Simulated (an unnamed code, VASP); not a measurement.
**Pd12S (Pd(111)): VASP beside the unnamed code**

Wanted: the spread between two codes on one cell, functional and k mesh. The cell is taken from a series of runs on this material, whose earlier steps may have relaxed or scaled it; both programs get it as it stands.

Program: the unnamed code. Level of theory: plane waves, with VASP 6.6.1 beside it; single point at PBEsol. Results are calculated unless marked as measured.

### 1. The structure

The cell holds 13 atoms: 12 Pd and 1 S. Its edges and angles: a = 5.475 Å, b = 5.475 Å, c = 19.471 Å, α = 90.0°, β = 90.0°, γ = 60.0°. It derives from Pd. As first built, before any earlier steps moved the atoms: S over the hcp site of Pd(111). Vacuum lies along c.

### 2. VASP: single point, PBEsol

A single point gives forces, pressure and levels at one fixed geometry, so differences don't come from the geometry; what else differs is listed under the comparison.

Lines of VASP's logs that name or quote its potential files are left out.

Contents of INCAR:

```
SYSTEM = Pd12S
PREC = Accurate
ENCUT = 400
EDIFF = 1E-06
NELM = 100
ISMEAR = 1
SIGMA = 0.15
LREAL = .FALSE.
ALGO = Normal
GGA = PS
NBANDS = 78
LASPH = .TRUE.
LORBIT = 11
LWAVE = .FALSE.
LCHARG = .FALSE.
KPAR = 4
ISIF = 0
LDIPOL = .TRUE.
IDIPOL = 3
DIPOL = 0.5 0.5 0.515
LVHAR = .TRUE.
```

Contents of POSCAR:

```
Pd12S
1.0
    5.4754143377      0.0000000000      0.0000000000
    2.7377071689      4.7418479127      0.0000000000
    0.0000000000      0.0000000000     19.4706570859
Pd S
12 1
Direct
    0.1666666700      0.1666666700      0.3851950100
    0.6666666700      0.1666666700      0.3851950100
    0.1666666700      0.6666666700      0.3851950100
    0.6666666700      0.6666666700      0.3851950100
    0.8327419888      0.3345160125      0.5010541205
    0.3333333300      0.3333333300      0.4991026542
    0.8327419888      0.8327419888      0.5010541205
    0.3345160125      0.8327419888      0.5010541205
    0.0000000000      0.0000000000      0.6126547035
    0.5022478914      0.9955042172      0.6173826588
    0.9955042172      0.5022478914      0.6173826588
    0.5022478914      0.5022478914      0.6173826588
    0.3333333300      0.3333333300      0.6969138363
```

Contents of KPOINTS:

```
Automatic mesh
0
Gamma
6 6 1
0 0 0
```

Potentials, in the order of the species: Pd and S (PBE family, release 64).

Run with:

```bash
mpirun -np 4 vasp_std
```

Numbers of over 12 decimals in the logs are rounded to 6 here.

The program printed:

```text
[banner, memory and clock lines left out]
running    4 mpi-ranks, on    1 nodes
 distrk:  each k-point on    1 cores,    4 groups
 distr:  one band on    1 cores,    1 groups

 POSCAR found type information on POSCAR PdS
 POSCAR found :  2 types and      13 ions
|                                                                             |
|               ----> ADVICE to this user running VASP <----                  |
|                                                                             |
|     You enforced a specific xc type in the INCAR file but a different       |
|     [... a line on the potential file left out ...]
|     I HOPE YOU KNOW WHAT YOU ARE DOING!                                     |
|                                                                             |

 LDA part: xc-table for (Slater+PW92), standard interpolation
 POSCAR, INCAR and KPOINTS ok, starting setup
 FFT: planning ... GRIDC
 FFT: planning ... GRID_SOFT
 FFT: planning ... GRID
 WAVECAR not read
 entering main loop
       N       E                     dE             d eps       ncg     rms          rms(c)
DAV:   1     0.735455173112E+03    0.73546E+03   -0.50087E+04  1092   0.114E+03
DAV:   2    -0.336632561204E+02   -0.76912E+03   -0.72474E+03  1266   0.274E+02
DAV:   3    -0.756890661983E+02   -0.42026E+02   -0.38614E+02  1252   0.604E+01
DAV:   4    -0.768583316075E+02   -0.11693E+01   -0.11599E+01  1184   0.107E+01
DAV:   5    -0.769093209561E+02   -0.50989E-01   -0.50979E-01  1360   0.219E+00    0.290E+01
DAV:   6    -0.785920062121E+02   -0.16827E+01   -0.31186E+01  1146   0.364E+01    0.268E+01
DAV:   7    -0.863536515389E+02   -0.77616E+01   -0.36254E+01  1282   0.598E+01    0.266E+01
DAV:   8    -0.781729564051E+02    0.81807E+01   -0.45715E+01  1202   0.418E+01    0.195E+01
DAV:   9    -0.740176434958E+02    0.41553E+01   -0.10055E+01  1136   0.247E+01    0.988E+00
DAV:  10    -0.736596943566E+02    0.35795E+00   -0.77637E+00  1170   0.200E+01    0.929E+00
DAV:  11    -0.726522939873E+02    0.10074E+01   -0.49886E+00  1160   0.140E+01    0.567E+00
DAV:  12    -0.725454939149E+02    0.10680E+00   -0.15577E+00  1178   0.677E+00    0.346E+00
DAV:  13    -0.724692183965E+02    0.76276E-01   -0.26470E-01  1146   0.399E+00    0.176E+00
DAV:  14    -0.724443689056E+02    0.24849E-01   -0.88096E-02  1148   0.186E+00    0.121E+00
[...]
DAV:  25    -0.724303795718E+02   -0.99960E-04   -0.17888E-05  1186   0.162E-02    0.671E-03
DAV:  26    -0.724304265942E+02   -0.47022E-04   -0.17728E-06   810   0.832E-03    0.325E-03
DAV:  27    -0.724305048992E+02   -0.78305E-04   -0.40418E-06   890   0.915E-03    0.582E-03
DAV:  28    -0.724305385960E+02   -0.33697E-04   -0.19390E-06   812   0.689E-03    0.210E-03
DAV:  29    -0.724305476360E+02   -0.90399E-05   -0.43964E-07   756   0.211E-03    0.836E-04
DAV:  30    -0.724305515490E+02   -0.39130E-05   -0.20200E-07   682   0.114E-03    0.105E-03
DAV:  31    -0.724305548314E+02   -0.32824E-05   -0.23804E-07   710   0.126E-03    0.320E-04
DAV:  32    -0.724305553009E+02   -0.46948E-06   -0.51842E-08   730   0.547E-04
   1 F= -.72430555E+02 E0= -.72426771E+02  d E =-.113523E-01
```

OUTCAR, selected parts (step 2):

```text
ion  position               nearest neighbor table
   1  0.167  0.167  0.385-   6 2.72   4 2.74   4 2.74   2 2.74   2 2.74   3 2.74   3 2.74   5 2.76
                             8 2.76
   2  0.667  0.167  0.385-   6 2.72   3 2.74   3 2.74   1 2.74   1 2.74   4 2.74   4 2.74   5 2.76
                             7 2.76
   3  0.167  0.667  0.385-   6 2.72   2 2.74   2 2.74   4 2.74   4 2.74   1 2.74   1 2.74   8 2.76
                             7 2.76
   4  0.667  0.667  0.385-   1 2.74   1 2.74   3 2.74   3 2.74   2 2.74   2 2.74   7 2.75   8 2.75
                             5 2.75
   5  0.833  0.335  0.501-   9 2.69   8 2.73   7 2.73   6 2.74   6 2.74   8 2.75   7 2.75   4 2.75
                            12 2.75  11 2.75   2 2.76   1 2.76
   6  0.333  0.333  0.499-   1 2.72   2 2.72   3 2.72   5 2.74   8 2.74   7 2.74   7 2.74   5 2.74
                             8 2.74  11 2.81  10 2.81  12 2.81
   7  0.833  0.833  0.501-   9 2.69   8 2.73   5 2.73   6 2.74   6 2.74   8 2.75   5 2.75   4 2.75
                            10 2.75  11 2.75   3 2.76   2 2.76
   8  0.335  0.833  0.501-   9 2.69   5 2.73   7 2.73   6 2.74   6 2.74   5 2.75   7 2.75   4 2.75
                            12 2.75  10 2.75   3 2.76   1 2.76
   9  0.000  0.000  0.613-   8 2.69   5 2.69   7 2.69  12 2.74  12 2.74  10 2.74  10 2.74  11 2.74
                            11 2.74
  10  0.502  0.996  0.617-  13 2.23  11 2.70  12 2.70   9 2.74   9 2.74   7 2.75   8 2.75  11 2.77
                            12 2.77   6 2.81
  11  0.996  0.502  0.617-  13 2.23  10 2.70  12 2.70   9 2.74   9 2.74   7 2.75   5 2.75  10 2.77
                            12 2.77   6 2.81
  12  0.502  0.502  0.617-  13 2.23  11 2.70  10 2.70   9 2.74   9 2.74   5 2.75   8 2.75  11 2.77
                            10 2.77   6 2.81
  13  0.333  0.333  0.697-  11 2.23  10 2.23  12 2.23

  LATTYP: Found a hexagonal cell.
 ALAT       =     5.4754143377
 C/A-ratio  =     3.5560152867

 Subroutine GETGRP returns: Found  6 space group operations
 (whereof  6 operations were pure point group operations)

The static configuration has the point symmetry C_3v.

 Found      7 irreducible k-points:

   k-points           NKPTS =      7   k-points in BZ     NKDIM =      7   number of bands    NBANDS=     78

   dimension x,y,z NGX =    36 NGY =   36 NGZ =  128
   dimension x,y,z NGXF=    72 NGYF=   72 NGZF=  256

   ENCUT  =  400.0 eV  29.40 Ry    5.42 a.u.   8.93  8.93 31.75*2*pi/ulx,y,z

   NELECT =     126.0000    total number of electrons

 k-points in reciprocal lattice and weights: Automatic mesh
   0.00000000  0.00000000  0.00000000       0.028
   0.16666667  0.00000000  0.00000000       0.167
   0.33333333  0.00000000  0.00000000       0.167
   0.50000000 -0.00000000  0.00000000       0.083
   0.33333333  0.16666667  0.00000000       0.167
   0.50000000  0.16666667  0.00000000       0.333
  -0.33333333  0.33333333  0.00000000       0.056

 dipolmoment           0.000000      0.000000     -0.022247 electrons x Angstroem

 average (electrostatic) potential at core
       1 -79.3820       2 -79.3820       3 -79.3820       4 -79.4877       5 -79.7805
       6 -79.7750       7 -79.7805       8 -79.7805       9 -79.4477      10 -80.2027
      11 -80.2027      12 -80.2027      13 -92.1863

 E-fermi :   0.3083

 k-point     1 :       0.0000    0.0000    0.0000
  band No.  band energies     occupation
    ...
     54       0.1178      2.07032
     55       0.1826      1.99826
     56       0.1826      1.99826
     57       0.2661      1.45632
     58       0.2661      1.45631
     59       0.4542     -0.04406
     60       0.4750     -0.06632
     61       0.4750     -0.06632
     62       0.6714     -0.00328
     63       0.6714     -0.00328
    ...

 k-point     2 :       0.1667    0.0000    0.0000
  band No.  band energies     occupation
    ...
     58       0.1934      1.96178
     59       0.2102      1.88547
     60       0.2940      1.16127
     61       0.3013      1.07962
     62       0.3508      0.54126
     63       0.3687      0.37575
     64       0.4891     -0.07080
     65       0.4985     -0.07038
     66       0.7499     -0.00026
     67       1.1905     -0.00000
    ...

 k-point     3 :       0.3333    0.0000    0.0000
  band No.  band energies     occupation
    ...
     60      -0.0503      2.00372
     61       0.1687      2.03268
     62       0.1788      2.00916
     63       0.2219      1.81770
     64       0.3423      0.62708
     65       0.4374     -0.00794
     66       0.7115     -0.00096
     67       0.7808     -0.00008
     68       1.7563     -0.00000
     69       2.3768     -0.00000
    ...

  energy-cutoff  :      400.00
  volume of cell :      505.53
      direct lattice vectors                 reciprocal lattice vectors
     5.475414338  0.000000000  0.000000000     0.182634580 -0.105444124  0.000000000
     2.737707169  4.741847913  0.000000000     0.000000000  0.210888248  0.000000000
     0.000000000  0.000000000 19.470657086     0.000000000  0.000000000  0.051359335

 POSITION                                       TOTAL-FORCE (eV/Angst)
 -----------------------------------------------------------------------------------
      1.36885      0.79031      7.50000        -0.001460     -0.000843     -0.089575
      4.10656      0.79031      7.50000         0.001460     -0.000843     -0.089575
      2.73771      3.16123      7.50000         0.000000      0.001686     -0.089575
      5.47541      3.16123      7.50000        -0.000000     -0.000000      0.163369
      5.47541      1.58622      9.75585         0.000000      0.004940      0.009042
      2.73771      1.58062      9.71786        -0.000000     -0.000000      0.038903
      6.83941      3.94874      9.75585        -0.004278     -0.002470      0.009042
      4.11142      3.94874      9.75585         0.004278     -0.002470      0.009042
      0.00000      0.00000     11.92879        -0.000000      0.000000      0.017171
      5.47541      4.72053     12.02085        -0.000000     -0.022049      0.002338
      6.82581      2.38158     12.02085        -0.019095      0.011024      0.002338
      4.12502      2.38158     12.02085         0.019095      0.011024      0.002338
      2.73771      1.58062     13.56937        -0.000000      0.000000      0.015146
 -----------------------------------------------------------------------------------
    total drift:                                0.000014      0.000008     -0.000447

  FREE ENERGIE OF THE ION-ELECTRON SYSTEM (eV)
  ---------------------------------------------------
  free  energy   TOTEN  =       -72.4305553009 eV

  energy  without entropy=      -72.4192030156  energy(sigma->0) =      -72.42677121

 vacuum level on the upper side and lower side of the slab         5.583         5.739

 total charge
# of ion       s       p       d       tot
------------------------------------------
    1        0.470   0.366   8.488   9.325
    2        0.470   0.366   8.488   9.325
    3        0.470   0.366   8.488   9.325
    4        0.465   0.369   8.473   9.307
    5        0.483   0.494   8.469   9.447
    6        0.468   0.486   8.464   9.417
    7        0.483   0.494   8.469   9.447
    8        0.483   0.494   8.469   9.447
    9        0.451   0.385   8.533   9.369
   10        0.510   0.533   8.494   9.537
   11        0.510   0.533   8.494   9.537
   12        0.510   0.533   8.494   9.537
   13        1.359   2.228   0.000   3.587
--------------------------------------------------
tot          7.132   7.649 101.824 116.605

[... 3 further parts left out ...]
```

(Continued in part 2 of 2.)

[Lines on the potential files, build, host, timing and source positions are cut from VASP's logs without a mark.]

[Logs are printed without paths, hosts, clocks, repeated set-up lines and the standing remarks that a program may print on its own settings, such as how far it seeks lower states.]

[Hosts, paths, dates, database ids (printed as entryN), source tags and the programs' standing remarks are cut or masked in the printed files.]
